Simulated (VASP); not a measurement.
Calculation: PBEsol GGA with spin-orbit coupling, VASP's PBE PAW potentials (set 64) (plane waves; VASP).

The input files of a VASP run:

File KPOINTS:
```
Automatic mesh
0
Gamma
5 5 3
0 0 0
```

File POSCAR:
```
VBr2
1
    3.8480310000     0.0000000000     0.0000000000
   -1.9240150000     3.3324920000     0.0000000000
    0.0000000000     0.0000000000     6.4538920000
V Br
1 2
Direct
  0.0000000000   0.0000000000   0.0000000000
  0.3333330000   0.6666670000   0.2286000000
  0.6666670000   0.3333330000   0.7714000000
```

**INCAR**
```
SYSTEM = VBr2
PREC = Accurate
ENCUT = 300
EDIFF = 1E-6
NELM = 100
ALGO = Normal
LREAL = .FALSE.
LASPH = .TRUE.
ISMEAR = -1
SIGMA = 0.02
GGA = PS
LMAXMIX = 4
LWAVE = .FALSE.
LCHARG = .FALSE.
ISIF = 2
LSORBIT = .TRUE.
LNONCOLLINEAR = .TRUE.
GGA_COMPAT = .FALSE.
LORBIT = 11
ISYM = 0
```

POTCAR, in this order: V_sv Br (PBE.64 set). Program: vasp_ncl. The INCAR's line for the spin-polarised start is left out here.

Output

**OSZICAR**
```
       N       E                     dE             d eps       ncg     rms          rms(c)
DAV:   1     0.196307709033E+03    0.19631E+03   -0.10439E+04  6568   0.924E+02
DAV:   2     0.145613238861E+00   -0.19616E+03   -0.19036E+03  6704   0.303E+02
DAV:   3    -0.154425525598E+02   -0.15588E+02   -0.15356E+02  6536   0.807E+01
DAV:   4    -0.157806126096E+02   -0.33806E+00   -0.33596E+00  6644   0.119E+01
DAV:   5    -0.157856359499E+02   -0.50233E-02   -0.50196E-02  6568   0.142E+00    0.103E+01
DAV:   6    -0.156388378464E+02    0.14680E+00   -0.81409E+00  6484   0.221E+01    0.627E+00
DAV:   7    -0.156338645477E+02    0.49733E-02   -0.63520E-01  6184   0.102E+01    0.312E+00
DAV:   8    -0.156725192084E+02   -0.38655E-01   -0.16183E-01  6304   0.320E+00    0.160E+00
DAV:   9    -0.156708532371E+02    0.16660E-02   -0.29358E-02  6128   0.167E+00    0.560E-01
DAV:  10    -0.156726900240E+02   -0.18368E-02   -0.48089E-03  6644   0.540E-01    0.162E-01
DAV:  11    -0.156733084537E+02   -0.61843E-03   -0.23986E-03  6260   0.438E-01    0.921E-02
DAV:  12    -0.156732651372E+02    0.43316E-04   -0.21135E-03  6208   0.445E-01    0.693E-02
DAV:  13    -0.156732763491E+02   -0.11212E-04   -0.22682E-04  6304   0.165E-01    0.266E-02
DAV:  14    -0.156733798057E+02   -0.10346E-03   -0.90152E-04  6480   0.310E-01    0.363E-02
DAV:  15    -0.156733468628E+02    0.32943E-04   -0.12724E-03  6432   0.417E-01    0.348E-02
DAV:  16    -0.156733016901E+02    0.45173E-04   -0.30229E-04  6376   0.205E-01    0.180E-02
DAV:  17    -0.156733065857E+02   -0.48956E-05   -0.22791E-04  6472   0.169E-01    0.174E-02
DAV:  18    -0.156733051286E+02    0.14571E-05   -0.17670E-04  6072   0.131E-01    0.144E-02
DAV:  19    -0.156733022813E+02    0.28473E-05   -0.18477E-04  6412   0.129E-01    0.123E-02
DAV:  20    -0.156733023333E+02   -0.51938E-07   -0.41617E-05  5840   0.757E-02    0.849E-03
DAV:  21    -0.156733036002E+02   -0.12669E-05   -0.90661E-05  5976   0.121E-01    0.928E-03
DAV:  22    -0.156732990745E+02    0.45257E-05   -0.79360E-05  5772   0.121E-01    0.610E-03
DAV:  23    -0.156732998492E+02   -0.77467E-06   -0.54551E-05  6360   0.907E-02    0.658E-03
DAV:  24    -0.156732992006E+02    0.64863E-06   -0.23726E-05  5612   0.612E-02    0.547E-03
DAV:  25    -0.156732981377E+02    0.10628E-05   -0.33752E-05  5904   0.774E-02    0.469E-03
DAV:  26    -0.156732958868E+02    0.22509E-05   -0.14858E-05  5960   0.526E-02    0.219E-03
DAV:  27    -0.156732964470E+02   -0.56023E-06   -0.88603E-06  6140   0.358E-02
   1 F= -.15673296E+02 E0= -.15673296E+02  d E =-.717676E-11  mag=    -0.0052     0.0033     2.9999
```

OUTCAR:
```
------------------------ aborting loop because EDIFF is reached ----------------------------------------
  FORCE on cell =-STRESS in cart. coord.  units (eV):
  Direction    XX          YY          ZZ          XY          YZ          ZX
  --------------------------------------------------------------------------------------
  Total       -1.7533517     -1.7535998     -1.5891445     -0.0000663     -0.0000995      0.0001657
  in kB      -33.9430021    -33.9478058    -30.7641282     -0.0012830     -0.0019253      0.0032078
  external PRESSURE =     -32.8849787 kB  Pullay stress =       0.0000000 kB
  volume of cell :       82.76
      direct lattice vectors                 reciprocal lattice vectors
     3.848031000  0.000000000  0.000000000     0.259873166  0.150037831  0.000000000
    -1.924015000  3.332492000  0.000000000     0.000000000  0.300075739  0.000000000
     0.000000000  0.000000000  6.453892000     0.000000000  0.000000000  0.154945264
 POSITION                                       TOTAL-FORCE (eV/Angst)
 -----------------------------------------------------------------------------------
      0.00000      0.00000      0.00000        -0.000029     -0.000010     -0.000046
     -0.00000      2.22166      1.47536         0.000003      0.000013     -0.508645
      1.92402      1.11083      4.97853         0.000026     -0.000003      0.508691
 -----------------------------------------------------------------------------------
    total drift:                               -0.000043     -0.000014     -0.000069
  FREE ENERGIE OF THE ION-ELECTRON SYSTEM (eV)
  ---------------------------------------------------
  free  energy   TOTEN  =       -15.6732964470 eV

  energy  without entropy=      -15.6732964470  energy(sigma->0) =      -15.67329645

 total charge

# of ion       s       p       d       tot
------------------------------------------
    1        2.155   6.091   3.076  11.321
    2        1.600   3.224   0.023   4.847
    3        1.600   3.224   0.023   4.847
--------------------------------------------------
tot          5.354  12.540   3.122  21.015

 magnetization (x)

# of ion       s       p       d       tot
------------------------------------------
    1       -0.000  -0.000  -0.004  -0.005
    2        0.000   0.000  -0.000   0.000
    3        0.000   0.000  -0.000   0.000
--------------------------------------------------
tot         -0.000   0.000  -0.005  -0.005

 magnetization (y)

# of ion       s       p       d       tot
------------------------------------------
    1        0.000   0.000   0.003   0.003
    2       -0.000  -0.000   0.000  -0.000
    3       -0.000  -0.000   0.000  -0.000
--------------------------------------------------
tot          0.000  -0.000   0.003   0.003

 magnetization (z)

# of ion       s       p       d       tot
------------------------------------------
    1        0.030   0.018   2.603   2.652
    2       -0.002  -0.046   0.012  -0.036
    3       -0.002  -0.046   0.012  -0.036
--------------------------------------------------
tot          0.026  -0.073   2.628   2.580

 Ion:    1  E_soc:     -0.0174630

 Ion:    2  E_soc:     -0.0521793

 Ion:    3  E_soc:     -0.0521793
```
(Selected blocks of OUTCAR.)

OUTCAR:
```
 val. band max:        3.1077515309   @ k =  -0.4000   0.0000   0.3333

 cond. band min:       4.0661892478   @ k =   0.0000   0.2000   0.3333


 Fermi energy:         3.5910762387

 k-point     1 :       0.0000    0.0000    0.0000
  band No.  band energies     occupation
      1     -61.4301      1.00000
      2     -58.8759      1.00000
      3     -35.7630      1.00000
      4     -35.5261      1.00000
      5     -35.1695      1.00000
      6     -33.1099      1.00000
      7     -32.8791      1.00000
      8     -32.6314      1.00000
      9     -13.3293      1.00000
     10     -13.2986      1.00000
     11     -12.6852      1.00000
     12     -12.6731      1.00000
     13      -2.8481      1.00000
     14      -2.5741      1.00000
     15      -1.0572      1.00000
     16      -0.8254      1.00000
     17      -0.7855      1.00000
     18      -0.5076      1.00000
     19       0.0348      1.00000
     20       0.0399      1.00000
     21       0.5779      1.00000
     22       0.5851      1.00000
     23       0.6106      1.00000
     24       0.6181      1.00000
     25       2.5133      1.00000
     26       2.5141      1.00000
     27       2.7504      1.00000
     28       4.4555      0.00000
     29       4.5542      0.00000
     30       5.0029      0.00000
     31       5.0111      0.00000
     32       5.2728      0.00000
     33       5.3255      0.00000
     34       5.8164      0.00000
     35       5.8685      0.00000
     36       5.8727      0.00000

 k-point     2 :       0.2000   -0.0000    0.0000
  band No.  band energies     occupation
      1     -61.4297      1.00000
      2     -58.8754      1.00000
      3     -35.7667      1.00000
      4     -35.5251      1.00000
      5     -35.1736      1.00000
      6     -33.1143      1.00000
      7     -32.8777      1.00000
      8     -32.6363      1.00000
      9     -13.1455      1.00000
     10     -13.1248      1.00000
     11     -12.6427      1.00000
     12     -12.6290      1.00000
...
```

At this cut-off the stress carries a Pulay error, which pulls relaxed volumes low. The run is ferromagnetic, as its cell with one V atom forces; VBr2's ground state is antiferromagnetic and needs a larger cell.

The structure is a computed database's VBr2 entry (P-3m1) with its cell scaled, so forces and stress are not those of a relaxed crystal; how it stands against other phases isn't given here. The cell was not relaxed at this level. The run is one of a series of settings (GGA_COMPAT = .FALSE., ISPIN removed, ISYM = 0, LNONCOLLINEAR = .TRUE., LSORBIT = .TRUE., another spin-polarised start, program vasp_ncl against the base run), some of them coarse on purpose.
